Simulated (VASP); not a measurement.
```xyz
3
Lattice="0.0000 2.9181 2.9395 3.0218 0.0000 2.9395 3.0218 2.9181 0.0000" Properties=species:S:1:pos:R:3 pbc="T T T"
Li     1.5109     1.4591     1.4698
Li     4.5327     4.3772     4.4093
Se     0.0974     0.0000     0.0000
```

The base run (VASP): PBE GGA, plane waves, VASP's PBE PAW potentials (set 64). Numerical set-up: 520 eV cut-off, 6×6×6 Γ-centred mesh, Gaussian smearing of 0.050 eV, potentials Li_sv Se.

One setting is varied; ΔE counts from the base run. The base run took about 10 core-seconds. Times come from single runs on busy shared machines, so they are rough: good to a factor of about 2.

Pressures at a finite cut-off, here 520 eV, hold a Pulay part, which wasn't tested here.

| setting | cost over the base run | electronic steps | ΔE (meV/atom) | pressure (GPa) |
|---|---|---|---|---|
| KPOINTS 5×5×5 Monkhorst-Pack mesh | within a factor of 2 | 13 | 0.6 | 1.77 |
| base run | reference | 13 | 0.0 | 1.76 |
| KPOINTS 7×7×7 Monkhorst-Pack mesh | within a factor of 2 | 13 | -0.1 | 1.76 |
| KPOINTS 6×6×6 Monkhorst-Pack mesh | about 2 times | 13 | -0.1 | 1.76 |
| KPOINTS 8×8×8 Monkhorst-Pack mesh | (withheld) | 13 | -0.1 | 1.76 |

Some entries are withheld; supply them.

- KPOINTS 8×8×8 Monkhorst-Pack mesh, cost over the base run: about 5 times

Left out are runs that failed, have no time on record or changed the cell.

The compound is Li2Se in the antifluorite structure. The cell was not relaxed at this level, it is distorted from the ideal structure.
